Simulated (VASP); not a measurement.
Al$_{3}$GaN$_{4}$ (space group P-43m): computed properties

These are r2SCAN meta-GGA, VASP's PBE PAW potentials (set 64) (plane waves; VASP 6.6.1) values and carry that method's errors.

- space group = P-43m (215)
- cell = a = b = c = 4.4014 Å, α = β = γ = 90.00°
- volume per atom = 10.66 Å³/atom
- band gap (over mesh and band path) = 4.00 eV
- smallest direct gap (over mesh and band path) = 4.01 eV
- band-edge character = indirect, M-Γ at 0.78 to Γ
- density = 4.03 g/cm³
- mean ε∞ (independent particles) = 4.48

```xyz
8
Lattice="4.4014 0.0000 0.0000 0.0000 4.4014 0.0000 0.0000 0.0000 4.4014" Properties=species:S:1:pos:R:3 pbc="T T T"
Al     2.2007     2.2007     0.0000
Al     0.0000     2.2007     2.2007
Al     2.2007     0.0000     2.2007
Ga     0.0000     0.0000     0.0000
N      3.2746     3.2746     1.1267
N      3.2746     1.1267     3.2746
N      1.1267     1.1267     1.1267
N      1.1267     3.2746     3.2746
```

The structure comes from a computed database's Al3GaN4 entry (P-43m); how it stands against other phases isn't given here. The cell and atomic positions were relaxed at this level, starting from that entry.
